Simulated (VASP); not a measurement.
# CaO in VASP: one cell, several levels of theory

Rocksalt CaO, under -2.0 % biaxial strain in x and y, free along z is computed at one geometry. Runs: PBE, r2SCAN.

The runs shown are made with VASP 6.6.1. PAW datasets, plane waves. The values are computed, spin-unpolarised, and not measurements.

### Step 1. The structure to begin with

The cell comes from an earlier relaxation with r2SCAN in another program, then strained, with the atoms relaxed again.

It is tetragonal, I4/mmm (No. 139); a = 3.323 Å, c = 4.847 Å in the conventional setting, 13.38 Å³ an atom. Around Ca lie 6 O at 2.35–2.42 Å; around O lie 6 Ca at 2.35–2.42 Å.

As a file:

```cif
data_structure
_symmetry_space_group_name_H-M 'I4/mmm'
_symmetry_Int_Tables_number 139
_cell_length_a 3.3228
_cell_length_b 3.3228
_cell_length_c 4.8465
_cell_angle_alpha 90.000
_cell_angle_beta 90.000
_cell_angle_gamma 90.000
_cell_volume 53.51
loop_
_atom_site_label
_atom_site_type_symbol
_atom_site_symmetry_multiplicity
_atom_site_Wyckoff_symbol
_atom_site_fract_x
_atom_site_fract_y
_atom_site_fract_z
_atom_site_occupancy
Ca1 Ca 2 a 0.00000 0.00000 0.00000 1
O1 O 2 b 0.50000 0.50000 0.00000 1
```

### Step 2. PBE at this geometry

File INCAR:

```
ENCUT = 520.000000
SIGMA = 0.020000
EDIFF = 1.00e-07
GGA = PE
PREC = Accurate
IBRION = -1
ISIF = 2
ISMEAR = -1
NBANDS = 15
NELM = 120
NSW = 0
LASPH = .TRUE.
LCHARG = .FALSE.
LWAVE = .FALSE.
LREAL = .FALSE.
```

File KPOINTS:

```
KPOINTS created by Atomic Simulation Environment
0
Gamma
10 10 10
0 0 0
```

File KPOINTS_OPT:

```
special points
7
Reciprocal
0.0000000000 0.0000000000 0.0000000000 1
0.5000000000 0.0000000000 0.5000000000 1
0.6250000000 0.2500000000 0.6250000000 1
0.3750000000 0.3750000000 0.7500000000 1
0.5000000000 0.5000000000 0.5000000000 1
0.5000000000 0.2500000000 0.7500000000 1
0.0000000000 0.5000000000 0.5000000000 1
```

File POSCAR:

```
Ca O
 1.0000000000000000
     0.0000000000000000    2.3495991112999999    2.4232666742000002
     2.3495991112999999    0.0000000000000000    2.4232666742000002
     2.3495991112999999    2.3495991112999999    0.0000000000000000
 Ca  O
   1   1
Cartesian
  0.0000000000000000  0.0000000000000000  0.0000000000000000
  2.3495991112999999  2.3495991112999999  2.4232666741999997
```

Potentials: the recommended PBE PAW datasets, 16 valence electrons in the neutral cell.

The run is started by

```console
$ mpirun -np 1 vasp_std
```

Standard output, without the iteration lines:

```text
POSCAR found type information on POSCAR CaO
 POSCAR found :  2 types and       2 ions
 LDA part: xc-table for (Slater+PW92), standard interpolation
 POSCAR, INCAR and KPOINTS ok, starting setup
 FFT: planning ... GRIDC
 FFT: planning ... GRID_SOFT
 FFT: planning ... GRID
 WAVECAR not read
 entering main loop
 Start KPOINTS_OPT (optional k-point list driver)
k-point batch [1-7\7]
```

OSZICAR:

```text
N       E                     dE             d eps       ncg     rms          rms(c)
DAV:   1     0.123613531142E+03    0.12361E+03   -0.84608E+03  3060   0.110E+03
DAV:   2    -0.928389342036E+01   -0.13290E+03   -0.12410E+03  3768   0.292E+02
DAV:   3    -0.143545201037E+02   -0.50706E+01   -0.50408E+01  3749   0.590E+01
DAV:   4    -0.144859176354E+02   -0.13140E+00   -0.13133E+00  4235   0.848E+00
DAV:   5    -0.144873638239E+02   -0.14462E-02   -0.14461E-02  3746   0.773E-01    0.859E+00
DAV:   6    -0.128316661105E+02    0.16557E+01   -0.49765E+00  3530   0.222E+01    0.349E+00
DAV:   7    -0.127655029713E+02    0.66163E-01   -0.39521E-01  3565   0.660E+00    0.179E+00
DAV:   8    -0.127628519273E+02    0.26510E-02   -0.74563E-02  3984   0.293E+00    0.423E-01
DAV:   9    -0.127611940408E+02    0.16579E-02   -0.48321E-03  3151   0.600E-01    0.107E-01
DAV:  10    -0.127618229964E+02   -0.62896E-03   -0.72003E-04  3768   0.243E-01    0.386E-02
DAV:  11    -0.127617988322E+02    0.24164E-04   -0.57272E-05  3698   0.868E-02    0.887E-03
DAV:  12    -0.127617980607E+02    0.77141E-06   -0.73001E-06  3599   0.276E-02    0.156E-03
DAV:  13    -0.127617981654E+02   -0.10463E-06   -0.31424E-07  3712   0.476E-03    0.360E-04
DAV:  14    -0.127617981140E+02    0.51405E-07   -0.19752E-08  1936   0.144E-03
   1 F= -.12761798E+02 E0= -.12761798E+02  d E =-.150579E-10
       N       E                     dE             ncg
DAV:   1     0.181609869791E+04   -0.44399E+04      210
DAV:   2     0.957758528783E+03   -0.85834E+03      245
DAV:   3     0.929560692199E+03   -0.28198E+02      266
DAV:   4     0.928536786557E+03   -0.10239E+01      269
DAV:   5     0.928521015422E+03   -0.15771E-01      260
DAV:   6     0.928520820385E+03   -0.19504E-03      238
DAV:   7     0.928520814003E+03   -0.63822E-05      267
DAV:   8     0.928520813757E+03   -0.24573E-06      214
DAV:   9     0.928520813747E+03   -0.94722E-08      168
```

The lines after F= are the extra pass for the points of KPOINTS_OPT, at fixed density; their E is not a total energy.

Parts of OUTCAR:

```text
k-points           NKPTS =    102   k-points in BZ     NKDIM =    102   number of bands    NBANDS=     15

   NELECT =      16.0000    total number of electrons

   dimension x,y,z NGX =    28 NGY =   28 NGZ =   28
   dimension x,y,z NGXF=    56 NGYF=   56 NGZF=   56

  energy-cutoff  :      520.00
  volume of cell :       26.76
      direct lattice vectors                 reciprocal lattice vectors
     0.000000000  2.349599111  2.423266674    -0.212802260  0.212802260  0.206333048
     2.349599111  0.000000000  2.423266674     0.212802260 -0.212802260  0.206333048
     2.349599111  2.349599111  0.000000000     0.212802260  0.212802260 -0.206333048

 k-points in reciprocal lattice and weights: KPOINTS created by Atomic Simulation Env
   0.00000000  0.00000000  0.00000000       0.001
   0.10000000  0.00000000  0.00000000       0.008
   0.20000000  0.00000000  0.00000000       0.008
   0.30000000 -0.00000000  0.00000000       0.008
   0.40000000  0.00000000  0.00000000       0.008
   0.50000000 -0.00000000  0.00000000       0.004
   0.10000000  0.10000000  0.00000000       0.002
   0.20000000  0.10000000  0.00000000       0.008
[... 94 more k-points ...]

 E-fermi :   2.9629

 k-point     1 :       0.0000    0.0000    0.0000
  band No.  band energies     occupation
      1     -34.9207      2.00000
      2     -15.6716      2.00000
      3     -15.6490      2.00000
      4     -15.6490      2.00000
      5     -13.0436      2.00000
      6       2.5081      2.00000
      7       2.5917      2.00000
      8       2.5917      2.00000
      9       7.5406      0.00000
     10       8.7368      0.00000
     11       8.9570      0.00000
     12       8.9570      0.00000
     13      10.3519      0.00000
     14      10.5942      0.00000
     15      17.8768      0.00000

 k-point     2 :       0.1000    0.0000    0.0000
  band No.  band energies     occupation
      1     -34.9092      2.00000
      2     -15.8289      2.00000
      3     -15.6722      2.00000
      4     -15.6528      2.00000
      5     -12.8643      2.00000
      6       2.1899      2.00000
      7       2.3954      2.00000
      8       2.4391      2.00000
      9       7.9990      0.00000
     10       8.8131      0.00000
     11       9.0363      0.00000
     12       9.1285      0.00000
     13      10.6054      0.00000
     14      10.8561      0.00000
     15      18.3007      0.00000

 k-point     3 :       0.2000    0.0000    0.0000
  band No.  band energies     occupation
      1     -34.8789      2.00000
      2     -16.2068      2.00000
      3     -15.6923      2.00000
      4     -15.6629      2.00000
      5     -12.4693      2.00000
      6       1.4021      2.00000
      7       2.0401      2.00000
      8       2.0741      2.00000
      9       8.8136      0.00000
     10       9.1209      0.00000
     11       9.5161      0.00000
     12       9.6031      0.00000
     13      11.2611      0.00000
     14      11.5315      0.00000
     15      18.9466      0.00000

 k-point     4 :       0.3000   -0.0000    0.0000
  band No.  band energies     occupation
      1     -34.8413      2.00000
      2     -16.5884      2.00000
      3     -15.7165      2.00000
      4     -15.6752      2.00000
      5     -12.0647      2.00000
      6       0.6035      2.00000
      7       1.6579      2.00000
      8       1.6758      2.00000
      9       9.0999      0.00000
     10      10.2026      0.00000
     11      10.2574      0.00000
     12      10.2757      0.00000
     13      12.0851      0.00000
     14      12.3809      0.00000
     15      18.5237      0.00000

 k-point     5 :       0.4000    0.0000    0.0000
  band No.  band energies     occupation
      1     -34.8105      2.00000
      2     -16.8557      2.00000
      3     -15.7359      2.00000
      4     -15.6850      2.00000
      5     -11.7764      2.00000
      6       0.0384      2.00000
      7       1.3801      2.00000
      8       1.3855      2.00000
      9       9.5332      0.00000
     10      10.8608      0.00000
     11      10.8674      0.00000
     12      11.0981      0.00000
     13      12.8119      0.00000
     14      13.1387      0.00000
     15      17.6393      0.00000

[... the tables of k-points 6 to 102 left out ...]

  Total        1.5148905      1.5148905      0.5291615      0.0000000      0.0000000      0.0000000
  in kB       90.7137401     90.7137401     31.6869212      0.0000000      0.0000000      0.0000000
  external PRESSURE =      71.0381338 kB  Pullay stress =       0.0000000 kB

 POSITION                                       TOTAL-FORCE (eV/Angst)
 -----------------------------------------------------------------------------------
      0.00000      0.00000      0.00000         0.000000     -0.000000      0.000000
      2.34960      2.34960      2.42327        -0.000000      0.000000      0.000000
 -----------------------------------------------------------------------------------
    total drift:                                0.000000      0.000000      0.000000

  FREE ENERGIE OF THE ION-ELECTRON SYSTEM (eV)
  ---------------------------------------------------
  free  energy   TOTEN  =       -12.7617981140 eV

  energy  without entropy=      -12.7617981140  energy(sigma->0) =      -12.76179811
```

Wall time 35 s (1 MPI rank of Intel Xeon Platinum 8488C, shared host); peak memory 0.21 GiB.

The levels at the points of KPOINTS_OPT are read from vasprun.xml.

Levels at the named points, in eV from the top of band v (v: the last filled band by count, c: the next):

```
point    v−1      v     c   c+1
    Γ   0.00   0.00  4.95  6.15
    X  -0.46  -0.38  3.57  8.28
    U  -1.17  -0.85  5.12  8.14
    K  -1.35  -0.83  5.27  8.18
    L  -1.31  -1.31  7.19  8.52
    W  -1.20  -1.03  6.44  6.52
```

PBE gives an indirect gap of 3.57 eV, from Γ to X; the least direct gap is 3.95 eV. Pressure: 7.10 GPa; the forces vanish within 0.01 eV/Å.

### Step 3. Single point with r2SCAN

File INCAR:

```
ENCUT = 520.000000
SIGMA = 0.010000
EDIFF = 1.00e-07
ALGO = Normal
METAGGA = R2SCAN
PREC = Accurate
IBRION = -1
ISIF = 2
ISMEAR = 0
NBANDS = 15
NELM = 120
NSW = 0
LASPH = .TRUE.
LCHARG = .FALSE.
LWAVE = .FALSE.
LREAL = .FALSE.
```

KPOINTS is that of step 2.

KPOINTS_OPT is that of step 2.

POSCAR is that of step 2.

The run is started by

```console
$ mpirun -np 1 vasp_std
```

Standard output, without the iteration lines:

```text
POSCAR found type information on POSCAR CaO
 POSCAR found :  2 types and       2 ions
 -----------------------------------------------------------------------------
|                                                                             |
|                                                                             |
|     You enforced a specific xc type in the INCAR file but a different       |
|     I HOPE YOU KNOW WHAT YOU ARE DOING!                                     |
|                                                                             |
 -----------------------------------------------------------------------------

 LDA part: xc-table for (None), standard interpolation
 POSCAR, INCAR and KPOINTS ok, starting setup
 FFT: planning ... GRIDC
 FFT: planning ... GRID_SOFT
 FFT: planning ... GRID
 WAVECAR not read
 entering main loop
 Start KPOINTS_OPT (optional k-point list driver)
k-point batch [1-7\7]
```

OSZICAR:

```text
N       E                     dE             d eps       ncg     rms          rms(c)
DAV:   1     0.117527286108E+03    0.11753E+03   -0.85966E+03  3060   0.112E+03
DAV:   2    -0.198254006213E+02   -0.13735E+03   -0.12820E+03  3754   0.301E+02
DAV:   3    -0.251406520146E+02   -0.53153E+01   -0.52753E+01  3959   0.614E+01
DAV:   4    -0.252763337336E+02   -0.13568E+00   -0.13560E+00  3704   0.898E+00
DAV:   5    -0.252790890283E+02   -0.27553E-02   -0.27552E-02  3743   0.112E+00    0.771E+00
DAV:   6    -0.193019288547E+02    0.59772E+01   -0.34493E+00  4054   0.232E+01    0.258E+00
DAV:   7    -0.194257293779E+02   -0.12380E+00   -0.50086E-01  3228   0.514E+00    0.192E+00
DAV:   8    -0.194591398448E+02   -0.33410E-01   -0.16968E-01  3109   0.462E+00    0.134E+00
DAV:   9    -0.194266564139E+02    0.32483E-01   -0.80577E-02  3278   0.295E+00    0.137E-01
DAV:  10    -0.194261356446E+02    0.52077E-03   -0.40896E-03  3536   0.626E-01    0.755E-02
DAV:  11    -0.194262932759E+02   -0.15763E-03   -0.64058E-04  3607   0.227E-01    0.509E-02
DAV:  12    -0.194262297809E+02    0.63495E-04   -0.15482E-04  3725   0.111E-01    0.689E-03
DAV:  13    -0.194262314733E+02   -0.16924E-05   -0.93654E-06  3747   0.308E-02    0.635E-03
DAV:  14    -0.194262314305E+02    0.42864E-07   -0.28558E-07  3781   0.460E-03
   1 F= -.19426231E+02 E0= -.19426231E+02  d E =-.869230E-68
       N       E                     dE             ncg
DAV:   1     0.176163116046E+04   -0.44944E+04      210
DAV:   2     0.864943073191E+03   -0.89669E+03      259
DAV:   3     0.836223712755E+03   -0.28719E+02      259
DAV:   4     0.835236219462E+03   -0.98749E+00      284
DAV:   5     0.835221001497E+03   -0.15218E-01      253
DAV:   6     0.835220855336E+03   -0.14616E-03      261
DAV:   7     0.835220852295E+03   -0.30413E-05      266
DAV:   8     0.835220852216E+03   -0.79556E-07      221
```

From OUTCAR:

```text
k-points           NKPTS =    102   k-points in BZ     NKDIM =    102   number of bands    NBANDS=     15

   NELECT =      16.0000    total number of electrons

   dimension x,y,z NGX =    28 NGY =   28 NGZ =   28
   dimension x,y,z NGXF=    56 NGYF=   56 NGZF=   56

  energy-cutoff  :      520.00
  volume of cell :       26.76
      direct lattice vectors                 reciprocal lattice vectors
     0.000000000  2.349599111  2.423266674    -0.212802260  0.212802260  0.206333048
     2.349599111  0.000000000  2.423266674     0.212802260 -0.212802260  0.206333048
     2.349599111  2.349599111  0.000000000     0.212802260  0.212802260 -0.206333048

 k-points in reciprocal lattice and weights: KPOINTS created by Atomic Simulation Env
   0.00000000  0.00000000  0.00000000       0.001
   0.10000000  0.00000000  0.00000000       0.008
   0.20000000  0.00000000  0.00000000       0.008
   0.30000000 -0.00000000  0.00000000       0.008
   0.40000000  0.00000000  0.00000000       0.008
   0.50000000 -0.00000000  0.00000000       0.004
   0.10000000  0.10000000  0.00000000       0.002
   0.20000000  0.10000000  0.00000000       0.008
[... 94 more k-points ...]

 E-fermi :   2.3761

 k-point     1 :       0.0000    0.0000    0.0000
  band No.  band energies     occupation
      1     -36.6714      2.00000
      2     -16.5515      2.00000
      3     -16.5283      2.00000
      4     -16.5283      2.00000
      5     -14.3203      2.00000
      6       2.1713      2.00000
      7       2.2556      2.00000
      8       2.2556      2.00000
      9       7.9269      0.00000
     10       9.0298      0.00000
     11       9.2487      0.00000
     12       9.2487      0.00000
     13      10.7358      0.00000
     14      10.9811      0.00000
     15      18.2511      0.00000

 k-point     2 :       0.1000    0.0000    0.0000
  band No.  band energies     occupation
      1     -36.6601      2.00000
      2     -16.7355      2.00000
      3     -16.5518      2.00000
      4     -16.5318      2.00000
      5     -14.1146      2.00000
      6       1.8677      2.00000
      7       2.0618      2.00000
      8       2.1050      2.00000
      9       8.3822      0.00000
     10       9.1034      0.00000
     11       9.3313      0.00000
     12       9.4245      0.00000
     13      10.9932      0.00000
     14      11.2468      0.00000
     15      18.6904      0.00000

 k-point     3 :       0.2000    0.0000    0.0000
  band No.  band energies     occupation
      1     -36.6302      2.00000
      2     -17.1529      2.00000
      3     -16.5710      2.00000
      4     -16.5408      2.00000
      5     -13.6827      2.00000
      6       1.0953      2.00000
      7       1.7096      2.00000
      8       1.7427      2.00000
      9       9.1155      0.00000
     10       9.4983      0.00000
     11       9.8264      0.00000
     12       9.9119      0.00000
     13      11.6616      0.00000
     14      11.9350      0.00000
     15      19.3859      0.00000

 k-point     4 :       0.3000   -0.0000    0.0000
  band No.  band energies     occupation
      1     -36.5929      2.00000
      2     -17.5597      2.00000
      3     -16.5942      2.00000
      4     -16.5519      2.00000
      5     -13.2562      2.00000
      6       0.3004      2.00000
      7       1.3281      2.00000
      8       1.3442      2.00000
      9       9.3887      0.00000
     10      10.5454      0.00000
     11      10.5853      0.00000
     12      10.6788      0.00000
     13      12.5038      0.00000
     14      12.8041      0.00000
     15      19.0615      0.00000

 k-point     5 :       0.4000    0.0000    0.0000
  band No.  band energies     occupation
      1     -36.5625      2.00000
      2     -17.8400      2.00000
      3     -16.6128      2.00000
      4     -16.5608      2.00000
      5     -12.9580      2.00000
      6      -0.2650      2.00000
      7       1.0492      2.00000
      8       1.0522      2.00000
      9       9.8355      0.00000
     10      11.2080      0.00000
     11      11.2212      0.00000
     12      11.5036      0.00000
     13      13.2438      0.00000
     14      13.5792      0.00000
     15      18.2819      0.00000

[... the tables of k-points 6 to 102 left out ...]

  Total        1.2124945      1.2124945      0.1494029      0.0000000      0.0000000     -0.0000000
  in kB       72.6058526     72.6058526      8.9464504      0.0000000      0.0000000     -0.0000000
  external PRESSURE =      51.3860519 kB  Pullay stress =       0.0000000 kB

 POSITION                                       TOTAL-FORCE (eV/Angst)
 -----------------------------------------------------------------------------------
      0.00000      0.00000      0.00000        -0.000000      0.000000      0.000000
      2.34960      2.34960      2.42327         0.000000     -0.000000      0.000000
 -----------------------------------------------------------------------------------
    total drift:                                0.000000      0.000000      0.000000

  FREE ENERGIE OF THE ION-ELECTRON SYSTEM (eV)
  ---------------------------------------------------
  free  energy   TOTEN  =       -19.4262314305 eV

  energy  without entropy=      -19.4262314305  energy(sigma->0) =      -19.42623143
```

Run time: 2.4 min. Hardware: 1 MPI rank of Intel Xeon Platinum 8488C, shared host; peak memory 0.21 GiB.

The levels at the points of KPOINTS_OPT are read from vasprun.xml.

Band energies at the special points (eV, zero at the top of v, the last band that the electrons fill by count):

```
point    v−1      v     c   c+1
    Γ   0.00   0.00  5.67  6.77
    X  -0.46  -0.38  4.12  9.00
    U  -1.15  -0.85  5.70  8.81
    K  -1.34  -0.83  5.85  8.87
    L  -1.31  -1.31  7.85  9.21
    W  -1.19  -1.02  7.06  7.14
```

r2SCAN gives an indirect gap of 4.12 eV, from Γ to X; the least direct gap is 4.50 eV. Pressure: 5.14 GPa; the forces vanish within 0.01 eV/Å.

### Step 4. Summary

```
 level  gap (eV)  pressure (GPa)
   PBE      3.57            7.10
r2SCAN      4.12            5.14
```

**Reading.** The gap spans 3.57 eV (PBE) to 4.12 eV (r2SCAN). At this one volume the pressure spans 5.1 GPa (r2SCAN) to 7.1 GPa (PBE): PBE wants the largest cell and r2SCAN the smallest.
